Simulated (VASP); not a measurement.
# B32N31 (a cell with a defect) in VASP: a series of runs, part 2 of 2

VASP 6.6.1. Earlier steps stand in the parts before.

### 3 Single point, HSE06, collinear spin

File POSCAR:

```
B32N31
1.0
    7.1611229300      0.0000000000      0.0000000000
    0.0000000000      0.0000000000     -7.1611229300
    0.0000000000      7.1611229300      0.0000000000
B N
32 31
Direct
   -0.0003561122      0.0005461045     -0.0002854223
    0.0014182637      0.2505599850      0.2514958902
    0.2494519236     -0.0022418015      0.2495068997
    0.2514213890      0.2505541212      0.0014914437
   -0.0014522040     -0.0004292332      0.5004696422
    0.0008346576      0.2490997349      0.7494660135
    0.2498318415     -0.0004297707      0.7517520456
    0.2513215126      0.2353090873      0.4989754633
    0.0008569732      0.5007188220      0.0009321498
   -0.0014424446      0.7502487075      0.2499045415
    0.2514797601      0.5145081961      0.2515503850
    0.2498384384      0.7502453609     -0.0013745702
    0.0013980856      0.4992717641      0.4988874070
   -0.0003710453      0.7492607759      0.7506686507
    0.2514212417      0.4992765340      0.7488973372
    0.2494269583      0.7520632846      0.5008826395
    0.5004065024     -0.0004424232     -0.0013872210
    0.4989030296      0.2352930878      0.2513701664
    0.7516916765     -0.0004375408      0.2498975058
    0.7494049819      0.2490951305      0.0009004602
    0.5007946385     -0.0022402076      0.5008530073
    0.4988184608      0.2505623913      0.7488757929
    0.7505925479      0.0005480453      0.7506549220
    0.7488036962      0.2505595302      0.4988863075
    0.4988217979      0.4992630018      0.0014693254
    0.5008090442      0.7520563050      0.2495025047
    0.7488296207      0.4992677381      0.2514924824
    0.7506037455      0.7492628669     -0.0002965188
    0.4987200099      0.5145096314      0.4987989918
    0.5003965782      0.7502514694      0.7517440229
    0.7493680698      0.5007103225      0.7494330664
    0.7516780590      0.7502460800      0.5004622116
    0.1247936971      0.1220508892      0.3742284174
    0.1307023948      0.3759700457      0.1307805282
    0.3741646716      0.1220247503      0.1248506647
    0.1253306326      0.1258507773      0.8757979012
    0.1306549592      0.3738531321      0.6196462967
    0.3760734199      0.1220518445      0.6255014201
    0.3751206632      0.3749082066      0.8751914338
    0.1247928182      0.6277680665      0.3761656138
    0.1240911299      0.8740650975      0.1241613840
    0.3761001289      0.6277611642      0.1248670147
    0.3751167659      0.8749042293      0.3751856354
    0.1253305929      0.6239683003      0.8745911918
    0.1240741318      0.8757535556      0.6262258912
    0.3741424349      0.6277902008      0.6255315765
    0.3751164214      0.8749141910      0.8751875053
    0.6254371879      0.1220406288      0.3761351627
    0.6195873009      0.3738458144      0.1307139605
    0.8757322721      0.1258476800      0.1254020539
    0.8751091610      0.3749119351      0.3751841151
    0.6249043760      0.1258463564      0.8745699868
    0.6195452638      0.3759783568      0.6196152373
    0.8745056980      0.1258513549      0.6249676206
    0.8751226949      0.3749065298      0.8751864799
    0.6254543455      0.6277828637      0.3742109613
    0.6261598512      0.8757461783      0.1241443238
    0.8745220663      0.6239688035      0.1254065956
    0.8751242519      0.8749152464      0.3751875803
    0.6249049568      0.6239703656      0.8757850853
    0.6261474060      0.8740728705      0.6262110036
    0.8757159745      0.6239706810      0.6249690654
    0.8751182672      0.8749081891      0.8751864778
```

File INCAR.step1:

```
ALGO = Normal
EDIFF = 1E-5
ENCUT = 520
GGA = PE
ISIF = 2
ISMEAR = -1
ISPIN = 2
LASPH = True
LORBIT = 11
LREAL = Auto
LUSENCCL = False
LWAVE = True
MAGMOM = 0 0 0 0 0 0 0 0.04 0 0 0.04 0 0 0 0 0 0 0.04 0 0 0 0 0 0 0 0 0 0 0.04 0 0 0 0.01 0.01 0.01 0 0.01 0.01 0 0.01 0 0.01 0 0 0 0.01 0 0.01 0.01 0 0 0 0.01 0 0 0.01 0 0 0 0 0 0 0
NBANDS = 166
NELM = 150
NUPDOWN = 1.0
PREC = Accurate
SIGMA = 0.01
```

File INCAR.step2:

```
ALGO = Normal
EDIFF = 1E-7
ENCUT = 520
GGA = PE
HFSCREEN = 0.2079
ISIF = 2
ISMEAR = -1
ISPIN = 2
ISTART = 1
LASPH = True
LCHARG = True
LELF = True
LHFCALC = True
LORBIT = 11
LREAL = Auto
LUSENCCL = False
LVHAR = True
LWAVE = False
MAGMOM = 0 0 0 0 0 0 0 0.04 0 0 0.04 0 0 0 0 0 0 0.04 0 0 0 0 0 0 0 0 0 0 0.04 0 0 0 0.01 0.01 0.01 0 0.01 0.01 0 0.01 0 0.01 0 0 0 0.01 0 0.01 0.01 0 0 0 0.01 0 0 0.01 0 0 0 0 0 0 0
NBANDS = 166
NELM = 150
NUPDOWN = 1.0
PREC = Accurate
PRECFOCK = Fast
SIGMA = 0.01
```

File KPOINTS:

```
k-points
0
Gamma
  1 1 1
```

Potentials or basis: VASP PAW PBE potentials, release 64 (B, N).

The run is started by

```console
$ cat potpaw_PBE.64/B/POTCAR potpaw_PBE.64/N/POTCAR > POTCAR
$ cp INCAR.step1 INCAR
$ mpirun -np 1 vasp_gam > vasp.out
$ cp INCAR.step2 INCAR
$ mpirun -np 1 vasp_gam > vasp.out
```

Run time: 18 min. Hardware: 1 × NVIDIA H100 80GB with 1 thread of AMD EPYC 7R13 (Zen 3), shared host; peak memory 1.4 GiB.

It converged, with:

* Free energy: -631.2294 eV
* Pressure: 5.4 GPa
* Largest force: 0.642 eV/Å
* Net moment: 1.00 μB per cell
* Site moments: B +0.00, -0.00, +0.01, +0.12 (each value once); N +0.01, -0.00, +0.00 (each value once) μB
* Valence electrons inside the program's atomic spheres: B 2.08, 2.07, 2.09, 2.04, 1.98 (each value once); N 4.04, 3.99, 4.03, 4.00 (each value once)

Forces in eV/Å, atoms in the order of the input:
```
B    0.136  0.135  0.055
B    0.193 -0.093 -0.074
B   -0.074 -0.071 -0.061
B   -0.092  0.192 -0.074
B    0.138  0.011  0.011
B    0.187 -0.186 -0.200
B   -0.012 -0.136  0.011
B    0.321 -0.321 -0.449
B    0.187  0.186  0.202
B    0.139 -0.011 -0.011
B    0.321  0.323  0.453
B   -0.012  0.139 -0.011
B    0.193  0.093  0.074
B    0.138 -0.136 -0.057
B   -0.093 -0.192  0.075
B   -0.070  0.070  0.061
B    0.011  0.137  0.010
B   -0.319  0.323 -0.449
B   -0.138 -0.011  0.010
B   -0.187  0.186 -0.200
B    0.069  0.070 -0.062
B    0.093 -0.192 -0.073
B   -0.136 -0.135  0.056
B   -0.192  0.092 -0.073
B    0.094  0.193  0.072
B    0.071 -0.071  0.061
B   -0.194 -0.094  0.073
B   -0.137  0.137 -0.056
B   -0.318 -0.318  0.451
B    0.013 -0.135 -0.011
B   -0.186 -0.185  0.199
B   -0.136  0.012 -0.012
N   -0.194  0.057  0.138
N   -0.180 -0.182 -0.090
N    0.056 -0.195  0.134
N   -0.044  0.011  0.030
N   -0.179  0.180  0.089
N   -0.056  0.195  0.137
N   -0.001 -0.002  0.000
N   -0.197 -0.057 -0.139
N   -0.032 -0.033 -0.002
N   -0.058 -0.198 -0.139
N    0.000  0.000 -0.001
N   -0.045 -0.012 -0.029
N   -0.032  0.032  0.002
N    0.057  0.193 -0.134
N    0.001 -0.001  0.000
N    0.196 -0.057  0.136
N    0.178 -0.178  0.089
N    0.012 -0.045  0.030
N    0.001  0.002  0.001
N    0.045 -0.011  0.030
N    0.176  0.177 -0.089
N   -0.011  0.045  0.030
N   -0.001  0.000 -0.001
N    0.194  0.057 -0.134
N    0.032 -0.032  0.002
N   -0.012 -0.046 -0.029
N   -0.001 -0.001  0.000
N    0.045  0.011 -0.029
N    0.031  0.032 -0.002
N    0.011  0.045 -0.029
N    0.000  0.000 -0.001
```

Stress tensor (GPa, compression positive):
```
 3.02 -0.02  0.00
-0.02  3.02 -0.01
 0.00 -0.01 10.04
```

Caveat: the k points lie up to 0.88 Å⁻¹ apart, too coarse for converged energies, forces and pressures; the PAW data sets were made with another functional, which shifts forces and pressure a little; the total moment is fixed, so each spin has its own Fermi level and the state may be an excited one.
